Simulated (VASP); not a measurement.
# LuSi2Rh2 (P1) in VASP: single point with PBE

Aim: the single point of LuSi2Rh2 with PBE.

Program: VASP 6.6.1. These are calculated values, not measurements. Logs are shortened: lines on timing, memory, paths and dates and some standing lists are left out, and cuts for length are marked.

### 1 The structure

The typed cell holds 10 atoms: a = 5.633 Å, b = 4.040 Å, c = 8.030 Å, α = 89.85°, β = 68.97°, γ = 111.04°.

The cell was built by a generator and needn't be a form met in nature.

### 2 Single point, PBE

INCAR reads:

```
  PREC = Accurate
  ENCUT = 520
  EDIFF = 1E-6
  ISMEAR = -1
  SIGMA = 0.1
  LREAL = F
  LASPH = T
  NELM = 100
  ALGO = Fast
  ISIF = 2
  LWAVE = F
  LCHARG = T
  GGA = PE
  LELF = T
  LVHAR = T
  NBANDS = 74
```

KPOINTS reads:

```
Automatic mesh
0
Gamma
  4 5 3
  0 0 0.5
```

POSCAR reads:

```
LuSi2Rh2
1.0
   -2.0214220000      2.0145910000      4.8561350000
    4.0402160000      0.0053980000     -0.0032700000
    0.0107970000      8.0297270000      0.0160670000
Si Lu Rh
4 2 4
Direct
    0.7302460000      0.3479800000      0.3099670000
    0.7209720000      0.3261730000      0.8189120000
    0.2427760000      0.5590960000      0.1847560000
    0.2741530000      0.6337310000      0.6798820000
    0.9876940000      0.0083020000      0.9997010000
    0.0171420000      0.0122170000      0.5005850000
    0.4629730000      0.1973270000      0.6284030000
    0.5018070000      0.3022350000      0.1299790000
    0.4547470000      0.7124790000      0.8987540000
    0.4789930000      0.7305930000      0.3812520000
```

Potentials or basis: VASP PAW PBE potentials, release 64 (Si, Lu, Rh_pv).

On the command line:

```bash
$ cat potpaw_PBE.64/Si/POTCAR potpaw_PBE.64/Lu/POTCAR potpaw_PBE.64/Rh_pv/POTCAR > POTCAR
$ mpirun -np 1 vasp_std > vasp.out
```

OUTCAR:

```text
PREC = Accurate
   ENCUT = 520
   EDIFF = 1E-6
   ISMEAR = -1
   LREAL = F
   LASPH = T
   NELM = 100
   ISIF = 2
   GGA = PE

 ion  position               nearest neighbor table
   1  0.730  0.348  0.310-   8 2.22  10 2.33  10 2.39   7 2.40   3 2.49   5 3.01   5 3.17   6 3.18
                             6 3.29   6 3.46
   2  0.721  0.326  0.819-   9 2.33   8 2.34   7 2.40   9 2.47   4 2.69   5 2.99   6 3.07   5 3.25
                             6 3.25
   3  0.243  0.559  0.185-   8 2.01   9 2.14  10 2.36   1 2.49   8 2.78   5 2.91   6 2.93   6 3.28
                             5 3.31
   4  0.274  0.634  0.680-   7 2.10  10 2.22   9 2.30   7 2.33   2 2.69   6 3.06   6 3.10   5 3.11
                             5 3.21
   5  0.988  0.008  1.000-   3 2.91   9 2.96   2 2.99   8 3.01   1 3.01   7 3.07   4 3.11   9 3.12
                             1 3.17  10 3.20   9 3.20   8 3.21   4 3.21   2 3.25   8 3.26   3 3.31
   6  0.017  0.012  0.501-   7 2.90   3 2.93  10 2.98  10 3.05   4 3.06   2 3.07   8 3.09   4 3.10
                             1 3.18   2 3.25   7 3.28   3 3.28   1 3.29  10 3.32   9 3.42   7 3.46
   7  0.463  0.197  0.628-   4 2.10   4 2.33   1 2.40   2 2.40  10 2.74  10 2.88   9 2.90   6 2.90
                             9 3.01   5 3.07   6 3.28   6 3.46
   8  0.502  0.302  0.130-   3 2.01   1 2.22   2 2.34   9 2.63  10 2.66   3 2.78  10 3.00   5 3.01
                             9 3.02   6 3.09   5 3.21   5 3.26
   9  0.455  0.712  0.899-   3 2.14   4 2.30   2 2.33   2 2.47   8 2.63   7 2.90   5 2.96   7 3.01
                             8 3.02   5 3.12   5 3.20   6 3.42
  10  0.479  0.731  0.381-   4 2.22   1 2.33   3 2.36   1 2.39   8 2.66   7 2.74   7 2.88   6 2.98
                             8 3.00   6 3.05   5 3.20   6 3.32

  LATTYP: Found a triclinic cell.
 ALAT       =     5.6308244053
 B/A-ratio  =     1.4260345831
 C/A-ratio  =     0.7175185441
 COS(alpha) =     0.0026790652
 COS(beta)  =     0.3583067960
 COS(gamma) =     0.3609432236

  Lattice vectors:

 A1 = (  -2.0187940000,  -2.0199890000,  -4.8528650000)
 A2 = (  -0.0107970000,  -8.0297270000,  -0.0160670000)
 A3 = (  -4.0402160000,  -0.0053980000,   0.0032700000)

Analysis of symmetry for initial positions (statically):
=====================================================================
 Subroutine PRICEL returns:
 Original cell was already a primitive cell.

 Routine SETGRP: Setting up the symmetry group for a
 triclinic supercell.

 Subroutine GETGRP returns: Found  1 space group operations
 (whereof  1 operations were pure point group operations)
 out of a pool of  2 trial point group operations.

The static configuration has the point symmetry C_1 .

Analysis of symmetry for dynamics (positions and initial velocities):
=====================================================================
 Subroutine PRICEL returns:
 Original cell was already a primitive cell.

 Routine SETGRP: Setting up the symmetry group for a
 triclinic supercell.

 Subroutine GETGRP returns: Found  1 space group operations
 (whereof  1 operations were pure point group operations)
 out of a pool of  2 trial point group operations.

The dynamic configuration has the point symmetry C_1 .

 Subroutine INISYM returns: Found  1 space group operations
 (whereof  1 operations are pure point group operations),
 and found     1 'primitive' translations

----------------------------------------------------------------------------------------

                                     Primitive cell

  volume of cell :     157.3575

  direct lattice vectors                    reciprocal lattice vectors
    -2.021422000  2.014591000  4.856135000     0.000167415 -0.000412751  0.206166002
     4.040216000  0.005398000 -0.003270000     0.247595838 -0.000539598  0.103288468
     0.010797000  8.029727000  0.016067000    -0.000208450  0.124641154 -0.051794753

  length of vectors
     5.632652212  4.040220929  8.029750333     0.206166483  0.268276905  0.134974653

  position of ions in fractional coordinates (direct lattice)
     0.730246000  0.347980000  0.309967000
     0.720972000  0.326173000  0.818912000
     0.242776000  0.559096000  0.184756000
     0.274153000  0.633731000  0.679882000
     0.987694000  0.008302000  0.999701000
     0.017142000  0.012217000  0.500585000
     0.462973000  0.197327000  0.628403000
     0.501807000  0.302235000  0.129979000
     0.454747000  0.712479000  0.898754000
     0.478993000  0.730593000  0.381252000

  ion indices of the primitive-cell ions
   primitive index   ion index
                 1           1
                 2           2
                 3           3
                 4           4
                 5           5
                 6           6
                 7           7
                 8           8
                 9           9
                10          10

----------------------------------------------------------------------------------------

 KPOINTS: Automatic mesh

Automatic generation of k-mesh.
 Grid dimensions read from file:
 generate k-points for:    4    5    3

 Generating k-lattice:

  Cartesian coordinates                     Fractional coordinates (reciprocal lattice)
     0.000041854 -0.000103188  0.051541501     0.250000000  0.000000000  0.000000000
     0.049519168 -0.000107920  0.020657694     0.000000000  0.200000000 -0.000000000
    -0.000069483  0.041547051 -0.017264918    -0.000000000 -0.000000000  0.333333333

  Length of vectors
     0.051541621  0.053655381  0.044991551

  Shift w.r.t. Gamma in fractional coordinates (k-lattice)
     0.000000000  0.000000000  0.500000000

 Subroutine IBZKPT returns following result:
 ===========================================

 Found     31 irreducible k-points:

 Following reciprocal coordinates:
            Coordinates               Weight
 -0.000000 -0.000000  0.166667      2.000000
  0.250000  0.000000  0.166667      2.000000
  0.500000  0.000000  0.166667      2.000000
 -0.250000  0.000000  0.166667      2.000000
 -0.000000  0.200000  0.166667      2.000000
  0.250000  0.200000  0.166667      2.000000
[... 16 lines left out ...]
  0.500000 -0.000000  0.500000      1.000000
 -0.000000  0.200000  0.500000      2.000000
 [... further k-points ...]
   k-points           NKPTS =     31   k-points in BZ     NKDIM =     31   number of bands    NBANDS=     74
   number of dos      NEDOS =    301   number of ions     NIONS =     10
   total plane-waves  NPLWV =  75600
   dimension x,y,z NGX =    42 NGY =   30 NGZ =   60
   dimension x,y,z NGXF=    84 NGYF=   60 NGZF=  120
   ions per type =               4   2   4
   NGX,Y,Z   is equivalent  to a cutoff of  12.40, 12.34, 12.42 a.u.
   NGXF,Y,Z  is equivalent  to a cutoff of  24.79, 24.69, 24.84 a.u.
 SYSTEM =  unknown system
   PREC   = accura    normal or accurate (medium, high low for compatibility)
   ISTART =      0    job   : 0-new  1-cont  2-samecut
   ICHARG =      2    charge: 1-file 2-atom 10-const
   ISPIN  =      1    spin polarized calculation?
   LNONCOLLINEAR =      F non collinear calculations
   LSORBIT =      F    spin-orbit coupling
   LASPH  =      T    aspherical Exc in radial PAW
   ENCUT  =  520.0 eV  38.22 Ry    6.18 a.u.  10.47  7.51 14.93*2*pi/ulx,y,z
   NELM   =    100;   NELMIN=  2; NELMDL= -5     # of ELM steps
   EDIFF  = 0.1E-05   stopping-criterion for ELM
   LREAL  =      F    real-space projection
   EDIFFG = 0.1E-04   stopping-criterion for IOM
   NSW    =      0    number of steps for IOM
   IBRION =     -1    ionic relax: 0-MD 1-quasi-New 2-CG
   NFREE  =      0    steps in history (QN), initial steepest desc. (CG)
   ISIF   =      2    stress and relaxation
   ISYM   =      2    0-nonsym 1-usesym 2-fastsym
   POTIM  = 0.5000    time-step for ionic-motion
   TEBEG  =    0.0;   TEEND  =   0.0 temperature during run
   PSTRESS=    0.0 pullay stress
   NELECT =     126.0000    total number of electrons
   NUPDOWN=      -1.0000    fix difference up-down
   EMIN   =  10.00;   EMAX   =-10.00  energy-range for DOS
   EFERMI =   0.00;   METHOD = LEGACY
   ISMEAR =    -1;   SIGMA  =   0.10  broadening in eV -4-tet -1-fermi 0-gaus
   EFERMI_NEDOS =   21; number of points for ismear=-14 and -15
   IALGO  =     68    algorithm
   IMIX   =      4    mixing-type and parameters
     AMIX     =   0.40;   BMIX     =  1.00
     AMIX_MAG =   1.60;   BMIX_MAG =  1.00
  volume/ion in A,a.u.               =      15.74       106.19
  Fermi-wavevector in a.u.,A,eV,Ry     =   1.520206  2.872773 31.443430  2.311027
  Thomas-Fermi vector in A             =   2.629088
   LORBIT       =      0    0 simple, 1 ext, 2 COOP (PROOUT), +10 PAW based schemes
   GGA     = PE    functional components
   LHFCALC =     F    Hartree Fock is set to
   AEXX    =    0.0000 exact exchange contribution
   IVDW    =     0    specifies the selected vdW correction
   LEPSILON=     F    determine dielectric tensor
   LRPA    =     F    only Hartree local field effects (RPA)
 non-spin polarized calculation
 RMM-DIIS sequential band-by-band and
  energy-cutoff  :      520.00
  volume of cell :      157.36
 maximum number of plane-waves:      4262
 NGX is ok and might be reduce to    42
   NGX = 21   NGY = 15   NGZ = 29

 number of electron     126.0000000 magnetization

 Free energy of the ion-electron system (eV)
  ---------------------------------------------------
  ext. energy  EPLUGINS =         0.00000000
  ---------------------------------------------------
  free energy    TOTEN  =       -67.39710724 eV

  energy without entropy =      -67.22134689  energy(sigma->0) =      -67.30922707

 E-fermi :   8.9374     XC(G=0): -12.2804

 val. band max:        8.9355396273   @ k =   0.2500  -0.2000   0.1667
 cond. band min:       8.9396290100   @ k =   0.5000   0.4000   0.5000
 fundamental gap:      0.0040893828
 Fermi energy:         8.9373512337

 k-point     1 :      -0.0000   -0.0000    0.1667
  band No.  band energies     occupation
      1     -47.4505      2.00000
      2     -47.3601      2.00000
      3     -38.4443      2.00000
      4     -38.3614      2.00000
      5     -38.3142      2.00000
      6     -38.2202      2.00000
[... 1837 lines left out ...]
     73      13.2119      0.00000
     74      13.4313      0.00000

 [... further k-points ...]

------------------------ aborting loop because EDIFF is reached ----------------------------------------

  FORCE on cell =-STRESS in cart. coord.  units (eV):
  Direction    XX          YY          ZZ          XY          YZ          ZX
  --------------------------------------------------------------------------------------
  -------------------------------------------------------------------------------------
  Total       17.8665204     17.2241639     13.7649715     -0.4854116     -1.4342837     -2.1602708
  in kB      181.9127036    175.3723808    140.1516986     -4.9423464    -14.6035389    -21.9953688
  external PRESSURE =     165.8122610 kB  Pullay stress =       0.0000000 kB

 VOLUME and BASIS-vectors are now :
 -----------------------------------------------------------------------------
  energy-cutoff  :      520.00
  volume of cell :      157.36
      direct lattice vectors                 reciprocal lattice vectors
    -2.021422000  2.014591000  4.856135000     0.000167415 -0.000412751  0.206166002
     4.040216000  0.005398000 -0.003270000     0.247595838 -0.000539598  0.103288468
     0.010797000  8.029727000  0.016067000    -0.000208450  0.124641154 -0.051794753

 POSITION                                       TOTAL-FORCE (eV/Angst)
 -----------------------------------------------------------------------------------
     -0.06687      3.96198      3.55002         0.346309      1.542842      2.192037
     -0.13074      8.02986      3.51323         0.889479     -0.392012      1.616064
      1.77011      1.97565      1.18009         5.405905      2.018123     -5.552133
      2.01357      6.01499      1.34018        -2.457678      0.648749     -4.252018
     -1.95221     10.01717      4.81241        -0.628194     -0.080980     -0.295403
      0.02011      4.05416      0.09125        -0.405469     -0.263362     -1.298701
     -0.13184      5.97967      2.25771         3.018471      0.987177      2.416117
      0.20813      2.05626      2.43794        -7.322154     -0.814863      2.110760
      1.96904      8.13672      2.22042         0.811147     -2.814136      2.231051
      1.98762      4.03027      2.32979         0.342183     -0.831537      0.832226
 -----------------------------------------------------------------------------------
    total drift:                               -0.000486      0.000201      0.000699

  FREE ENERGIE OF THE ION-ELECTRON SYSTEM (eV)
  ---------------------------------------------------
  free  energy   TOTEN  =       -67.3971072415 eV

  energy  without entropy=      -67.2213468941  energy(sigma->0) =      -67.30922707
```

Run time: 15 min. Hardware: 1 thread of Intel Xeon 6975P-C (Granite Rapids), shared host; peak memory 0.47 GiB.

Results:

| Item | Value |
| --- | --- |
| Free energy | -67.3971 eV |
| Pressure | 16.6 GPa |
| Largest force | 8.008 eV/Å |
| Band gap on the k mesh | none (metal or under the smearing width) |

Forces on the atoms (eV/Å):
```
Si   0.346  1.543  2.192
Si   0.889 -0.392  1.616
Si   5.406  2.018 -5.552
Si  -2.458  0.649 -4.252
Lu  -0.628 -0.081 -0.295
Lu  -0.405 -0.263 -1.299
Rh   3.018  0.987  2.416
Rh  -7.322 -0.815  2.111
Rh   0.811 -2.814  2.231
Rh   0.342 -0.832  0.832
```

Caveat: so large a pressure means that the cell lies far from this level's equilibrium, or that cutoff or potentials fall short; forces of over 1 eV/Å show positions far from the minimum, so gaps and moduli don't describe the material at rest.
